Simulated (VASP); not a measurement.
Write the native input for VASP 6.6.1 that does the following.

```yaml
Task: electrostatic potential
Functional: PBE
Potentials_or_basis: VASP PAW PBE potentials, release 64 (Ca_sv, O, Cd)
Cutoff: 520 eV
k_mesh: 6 × 6 × 3
Occupations: gaussian, width 0.05 eV
Spin: no spin polarisation
Further_INCAR_settings: ALGO = Normal; EDIFF = 1e-06
```

The structure of CaCdO2 (an interface model) lies in POSCAR:

```
CaCdO2
1.0
    3.3690445324      0.0000000000      0.0000000000
    0.0000000000      3.3690445324      0.0000000000
    0.0000000000      0.0000000000      9.5301007344
Ca O Cd
2 4 2
Direct
    0.0000000000      0.0000000000      0.0000000000
    0.5000000000      0.5000000000      0.2549127888
    0.5000000000      0.5000000000      0.0000000000
    0.0000000000      0.0000000000      0.2549127888
    0.5000000000      0.5000000000      0.5098255777
    0.0000000000      0.0000000000      0.7549127888
    0.0000000000      0.0000000000      0.5098255777
    0.5000000000      0.5000000000      0.7549127888
```

The input as run:

INCAR

```
SYSTEM = CaCdO2
ALGO = Normal ; EDIFF = 1E-6
ENCUT = 520 ; GGA = PE
ISIF = 2 ; ISMEAR = 0
KPAR = 2 ; LASPH = .TRUE.
LCHARG = .TRUE. ; LREAL = .FALSE.
LVHAR = .TRUE. ; LWAVE = .FALSE.
NELM = 100 ; PREC = Accurate
SIGMA = 0.05
```

KPOINTS

```
k-points
0
G
  6 6 3
  0 0 0
```

Potentials or basis: VASP PAW PBE potentials, release 64 (Ca_sv, O, Cd).

Command:

```sh
$ cat potpaw_PBE.64/Ca_sv/POTCAR potpaw_PBE.64/O/POTCAR potpaw_PBE.64/Cd/POTCAR > POTCAR
$ mpirun -np 2 vasp_std > vasp.out
```

It gave:

```
Pressure               : 3.5 GPa
Largest force          : 0.596 eV/Å
Band gap on the k mesh : 1.06 eV, indirect (least direct gap 1.72 eV)
```

It took 34 s on 2 MPI ranks on Intel(R) Xeon(R) 6975P-C (Granite Rapids), with other jobs on the host, peak memory 0.25 GiB a rank.
